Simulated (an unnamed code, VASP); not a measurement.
# HW6N5 (H on WN(111)): VASP beside the unnamed code, part 2 of 2

Aim: how closely do two programs agree when they are given the same cell, functional and k mesh? The structure shown is the end of the VASP relaxation below.

VASP 6.6.1 and the unnamed code.

So far: Set-up; VASP: relaxation, PBEsol.

In doubt: too few empty bands were carried, so the values of those runs are not to be relied on.

## (3) the unnamed code: single point, PBEsol

Level of this step: the unnamed code beside VASP: Kohn-Sham DFT, plane waves, PBEsol (unnamed code).

The unnamed code runs on its default PAW (the set named soft_2) files.

The same cell, functional, mesh and smearing now go to the unnamed code, which takes its cutoff from its data sets.

input.yaml

```yaml
crystal:
  lattice:
    - [3.06177236, 0.0, 0.0]
    - [-1.53088618, 2.65157265, 0.0]
    - [0.0, 0.0, 29.49963333]
  atoms:
    - { symbol: W, position: [0.0, 0.0, 0.27979338] }
    - { symbol: W, position: [0.66666667, 0.33333333, 0.35266973] }
    - { symbol: W, position: [0.33333333, 0.66666667, 0.43963748] }
    - { symbol: W, position: [0.0, 0.0, 0.52915008] }
    - { symbol: W, position: [0.66666667, 0.33333333, 0.61059141] }
    - { symbol: W, position: [0.33333333, 0.66666667, 0.68828384] }
    - { symbol: "N", position: [0.33333333, 0.66666667, 0.3146834] }
    - { symbol: "N", position: [0.0, 0.0, 0.39697702] }
    - { symbol: "N", position: [0.66666667, 0.33333333, 0.48493671] }
    - { symbol: "N", position: [0.33333333, 0.66666667, 0.57037671] }
    - { symbol: "N", position: [0.0, 0.0, 0.65169741] }
    - { symbol: H, position: [0.66666667, 0.33333333, 0.72357001] }
hamiltonian:
  xc: pbesol
  pseudopotentials: { kind: paw }
kpoints:
  mp_grid: { grid: [12, 12, 1] }
scf:
  occupations: { method: methfessel_paxton, width: 0.1 }
  n_extra_bands: 7
efield:
  axis: 3
  dipole_correction: true
  ramp_width: 0.04
output:
  forces: true
  eigenvalues: true
  write_density: true
  write_potential: true
  elf: true
  volumetric_format: npy
```

Started as:

```
$ dft run input.yaml --threads 4 --pin off --max-ram 9216MiB --backend cpu --events-out ev --progress --plain --runs-dir out
```

Numbers of over 12 decimals in the logs are rounded to 6 here.

The program printed:

```text
scf.n_extra_bands = 7 over 55 filled bands (N_el = 110.0): the run solves 62 bands
Engine: dft, aarch64-unknown-linux-gnu
Pseudopotentials: kind: paw
Pseudopotential: W, paw, valence charge 14, recommended cutoff 420 eV (normal), W.paw
Pseudopotential: N, paw, valence charge 5, recommended cutoff 420 eV (normal), N.paw
Pseudopotential: H, paw, valence charge 1, recommended cutoff 420 eV (normal), H.paw
Functional definition: PBEsol
  exchange = pbesol_x
  correlation = pbesol_c
Crystal: 12 atoms, lattice volume = 239.493 Å³
Basis set: ecut = 420 eV, 4647 PW (Γ), exchange–correlation on 48×48×400 points (8 copies of the dense FFT grid, shifted against one another)
Bands: 62, of which v1, the nominal top of the filled ones, is band 55 counted from 1 (54 counted from 0)
Symmetry: 6 space group operations
Space group: P3m1 (ITA 156), of the structure as read, at distance tolerance 6.2e-5 Å
k-points: 19 of 144 (time reversal used)
Non-local potential: W, projectors of the file, l = 0: 3, l = 1: 2, l = 2: 2, l = 3: 1
Non-local potential: N, projectors of the file, l = 0: 2, l = 1: 2, l = 2: 1
Non-local potential: H, projectors of the file, l = 0: 2, l = 1: 1
PAW form: soft (Blöchl's): semilocal exchange-correlation on the pseudo side does not see the compensation charge
PAW frozen core: W, regenerated for the run's functional, and the local potential with it (the file was generated under x = pbe(κ = 0.804, μ = 0.219515), c = pbe(β = 0.066725))
PAW frozen core: N, regenerated for the run's functional, and the local potential with it (the file was generated under x = pbe(κ = 0.804, μ = 0.219515), c = pbe(β = 0.066725))
PAW one-centre angular grid: W, 590 points (default); XC on 64 Gauss nodes
PAW one-centre angular grid: N, 110 points (default); XC on 64 Gauss nodes
PAW one-centre angular grid: H, 110 points (default); XC on 64 Gauss nodes
Initial density: superposition of atomic densities (neutral atoms: chi_scale 0, normalization atom), corrected by the library's trained network
Initial wavefunctions: pseudopotential atomic-orbital guess
Functional: x = pbesol(κ = 0.804, μ = 0.123457), c = pbesol(β = 0.046)
SCF iter   1: F=—  HF=-63443.729172 eV  |F-HF|=—  |Δ(HF+E_count)|=         —  Δρ=1.83e-2  dr2=1.01e1  ethr=1.77e-3  p=0.020 e·Å  D=1.52e-2 V/Å  ΔV_dip=-0.45 eV  dr2_dipole=8.67e-2  V_vac-E_F(+/−)=5.35/5.80 eV  ⟨swp⟩=7.8  Hψ=5810  notcnv=0
efield: sawtooth ramp at fractional position 0.9817 (placed from the atoms, in the widest stretch of the axis that holds none; the zero of the levels goes with the place), width 0.0400; the density the first Hamiltonian is built on has a dipole p = 0.020 e·Å; the dipole correction subtracts the counter field D = 1.52e-2 V/Å, which shifts the + side's vacuum level by -0.45 eV against the − side's; the planar-averaged density in the ramp window peaks in size at 1.1e-4 e/Å³
preconditioner: auto → LDOS  [metal: Δε(μ)=0.006 eV  Ē_g=8.260 eV  σ=0.100 eV  W_gap=0.05  n_scr=40 (ndim 8)  ℏωp=18.9 eV  f_vac=0.459  D(μ)=7.00/eV (n_scr^D=20)  β→1.0]
SCF iter   2: F=—  HF=-63443.498045 eV  |F-HF|=—  |Δ(HF+E_count)|=   2.31e-1  S|Δr|=    0.00e0  Δρ=6.59e-3  dr2=5.89e-1  ethr=1.77e-3  p=0.033 e·Å  D=2.52e-2 V/Å  ΔV_dip=-0.74 eV  dr2_dipole=9.42e-2  V_vac-E_F(+/−)=4.57/5.31 eV  ⟨swp⟩=2.4  Hψ=1943  notcnv=0  defer=16
SCF iter   3: F=—  HF=-63443.475912 eV  |F-HF|=—  |Δ(HF+E_count)|=   2.21e-2  S|Δr|=    0.00e0  Δρ=9.15e-4  dr2=1.17e-2  ethr=5.35e-4  p=0.027 e·Å  D=2.08e-2 V/Å  ΔV_dip=-0.61 eV  dr2_dipole=2.50e-3  V_vac-E_F(+/−)=4.70/5.32 eV  ⟨swp⟩=2.2  Hψ=1591  notcnv=0  defer=17
SCF iter   4: F=—  HF=-63443.476969 eV  |F-HF|=—  |Δ(HF+E_count)|=   1.06e-3  S|Δr|=    0.00e0  Δρ=2.76e-4  dr2=5.32e-4  ethr=1.06e-5  p=0.028 e·Å  D=2.13e-2 V/Å  ΔV_dip=-0.63 eV  dr2_dipole=1.28e-7  V_vac-E_F(+/−)=4.69/5.32 eV  ⟨swp⟩=2.8  Hψ=1917  notcnv=0  defer=17
SCF iter   5: F=—  HF=-63443.477019 eV  |F-HF|=—  |Δ(HF+E_count)|=   4.98e-5  S|Δr|=    0.00e0  Δρ=6.06e-5  dr2=2.17e-5  ethr=4.84e-7  p=0.028 e·Å  D=2.14e-2 V/Å  ΔV_dip=-0.63 eV  dr2_dipole=9.56e-7  V_vac-E_F(+/−)=4.69/5.32 eV  ⟨swp⟩=3.1  Hψ=2308  notcnv=0  defer=17
SCF iter   6: F=—  HF=-63443.476932 eV  |F-HF|=—  |Δ(HF+E_count)|=   8.69e-5  S|Δr|=    0.00e0  Δρ=2.09e-5  dr2=3.67e-6  ethr=1.98e-8  p=0.029 e·Å  D=2.16e-2 V/Å  ΔV_dip=-0.64 eV  dr2_dipole=1.77e-7  V_vac-E_F(+/−)=4.69/5.33 eV  ⟨swp⟩=2.8  Hψ=2406  notcnv=0  defer=17
SCF iter   7: F=—  HF=-63443.476932 eV  |F-HF|=—  |Δ(HF+E_count)|=   1.91e-7  S|Δr|=    0.00e0  Δρ=8.67e-6  dr2=4.03e-7  ethr=3.34e-9  p=0.029 e·Å  D=2.17e-2 V/Å  ΔV_dip=-0.64 eV  dr2_dipole=1.25e-8  V_vac-E_F(+/−)=4.70/5.34 eV  ⟨swp⟩=2.8  Hψ=2221  notcnv=0  defer=17
SCF iter   8: F=-63443.476932 eV  HF=-63443.476932 eV  |F-HF|=1.53e-8  |Δ(HF+E_count)|=   1.55e-8  S|Δr|=    0.00e0  Δρ=3.01e-6  dr2=5.56e-8  ethr=9.09e-11  p=0.029 e·Å  D=2.18e-2 V/Å  ΔV_dip=-0.64 eV  dr2_dipole=1.64e-9  V_vac-E_F(+/−)=4.70/5.34 eV  ⟨swp⟩=22.4  Hψ=12947  notcnv=0
WARN: the bands leave out some 5.526e-3 electrons a cell, over the threshold 1e-3 (by scf.eigensolver.empty_state_threshold): the first level above them, at 8.8434 eV, would hold 6.959e-1 of 2 at k-index 0, k = (0.0000, 0.0000, 0.0000) — raise scf.n_extra_bands (try 69 bands in all)
SCF 1 converged in 8 iterations: F = -63443.476932 eV  dr2 = 5.56e-8
  greatest PAW one-centre occupation: 1.000 electrons in one spin orbital (limit 2), on the W atom at site 2 (counted from 0), in its partial waves of l = 0
WARN: The output density's exchange-correlation potential varies sharply where the density is thin. Do not read a vacuum level from v_tot or v_xc, or from such a field of the output density. On a cell that repeats whose density bears no net charge and no dipole along the vacuum's axis use v_es (v_loc + v_h of the components); under efield.dipole_correction with no amplitude use v_es + v_field, which holds any externa [...]
SCF converged after 8 iterations
Stability not checked: this state was not tested for a lower state beside it, because cold or Methfessel-Paxton smearing, or corrected tetrahedra, fill the levels in a way that the test cannot read (fill_not_monotonic; see scf.lower_state_search)
Free energy (F): -63443.476932 eV
Harris-Foulkes:  -63443.476932 eV  (|F-HF|=1.53e-8)
Internal energy: -63443.474695 eV  (E = F + TS)
E sigma→0 (E₀):  -63443.476373 eV
Entropy (-TS):   -0.002237 eV (-0.186 meV/atom)
Fermi energy:    8.825074 eV
Dipole field:    D = 0.021818 V/Å  (p = 0.028877 e·Å, saw-weighted, corrected)
Work function:   Φ+ = 4.6956 eV   Φ− = 5.3392 eV
Levels:          The Fermi level and band energies are counted from a zero that moves with the ramp; work functions are not
--- Per-component energies (eV) ---
  E_band       = -1827.296452
  E_kinetic    = 3395.413922
  E_local      = -182209.304468  (includes V_loc(G=0)·N_el)
  E_nonlocal   = 251.595398
  E_hartree    = 89712.308320
  E_xc         = -1900.559916
  E_vxc        = -1827.315457  (∫ρ·V_xc dr)
  E_paw        = -51232.186690  (= ΣΔE_a)
  E_vpaw       = -863.464696  (= ΣTr[D̂ρ^β])
  E_aug_tail   = -0.000964  (compensation charges beyond the density's cutoff)
  E_efield     = 0.000315  (sawtooth field / dipole correction)
  E_vefield    = 1.137456  (∫n·V_field dr)
  E_ewald      = 78537.788141
  E_core_change = 1.471247  (= ΣΔE_core)
  E_smearing   = -0.002237  (= −TS)
  E_closure    = 0.000000  (closes the sum)
  Σ components = -63443.476932   (vs F -63443.476932, Δ=0.00e0)
--- Forces (eV/Å), atoms counted from 1 ---
  atom   1  W      0.00000000    -0.00000000     0.19735814
  atom   2  W     -0.00000000     0.00000000    -0.03653910
  atom   3  W     -0.00000000     0.00000000    -0.01460443
  atom   4  W      0.00000000     0.00000000     0.02650867
  atom   5  W      0.00000000    -0.00000000    -0.03105719
  atom   6  W     -0.00000000     0.00000000    -0.14542478
  atom   7  N      0.00000000    -0.00000000     0.00511271
  atom   8  N      0.00000000    -0.00000000     0.01042465
  atom   9  N      0.00000000     0.00000000     0.01185958
  atom  10  N      0.00000000     0.00000000    -0.00263912
  atom  11  N      0.00000000     0.00000000    -0.00107875
  atom  12  H     -0.00000000    -0.00000000    -0.01976541
  max |Σ_I F_I| component: 1.55e-4 eV/Å
--- Band table (eV; the first three rows and the last of 19) ---
  k-point 0: bands = [... 51 lower, 6.9460, 7.2014, 7.2014, 7.4480, 7.7964, 7.7964, 8.1426, 8.2067, ... 3 higher]
  k-point 1: bands = [... 51 lower, 7.0756, 7.2020, 7.3174, 7.5025, 7.9071, 7.9457, 8.1508, 8.3204, ... 3 higher]
  k-point 2: bands = [... 51 lower, 6.8499, 7.4846, 7.6049, 7.8098, 7.9677, 8.2248, 8.4291, 8.6338, ... 3 higher]
  k-point 18: bands = [... 51 lower, 8.0460, 8.0733, 8.5383, 8.7761, 9.0352, 9.1388, 9.6374, 9.9536, ... 3 higher]
```

Wall time 9.3 s (4 threads of Arm Neoverse V2, shared host); peak memory 0.76 GiB; 36 s of CPU time.

## (4) Comparison

Known differences besides the potentials themselves: the cutoff is 420 eV in the unnamed code and 400 eV in VASP (PREC = Normal, projectors in real space); the unnamed code makes its cores anew for this functional, VASP keeps those of its PBE data sets; the unnamed code's log warns that its bands leave out some electrons. Total energies have different zeros and are not compared.

At this near-relaxed geometry the largest component of a force difference is 189 meV/Å. VASP's last cycles still show a density residual of 3e-03, so its state may not be settled.

## (5) What the set-up changes

Further runs change the set-up of one program: the unnamed code's method, potentials or start, or VASP's data sets, cutoff or form of LDA. The table gives the unnamed code less VASP for each quantity, since a change that brings one quantity closer may part another.

| run | r.m.s. force difference (meV/Å) |
| --- | --- |
| as above | 42 |
| cores kept as stored | 41 |
| norm-conserving potentials (cutoff 1143 eV) | 29 |

Wall times of the further runs, in the table's order: the unnamed code 7.9 s and the unnamed code 60 s, on 4 threads of Arm Neoverse V2, shared host.

## (6) What came out

```yaml
r_m_s_force_difference_single_point_pbesol: 42 meV/Å
```

What this shows: The r.m.s. force difference is 42 meV/Å (single point, PBEsol), beyond the 12 meV/Å picked in this series as the mark of a large difference. Single point, PBEsol, norm-conserving potentials (cutoff 1143 eV): r.m.s. force difference goes from 42 to 29 meV/Å. 1 further run of this series is not shown here. Such differences can come from data sets, numerical settings and the points named under the comparisons, not from the functional's error against experiment.

[Lines on the potential files, build, host, timing and source positions are cut from VASP's logs without a mark.]

[Logs are printed without paths, hosts, clocks, repeated set-up lines and the standing remarks that a program may print on its own settings, such as how far it seeks lower states.]

[Hosts, paths, dates, database ids (printed as entryN), source tags and the programs' standing remarks are cut or masked in the printed files.]

[The remark on too few empty bands rests on warnings of the unnamed-code runs; the VASP runs of these pairs gave none.]
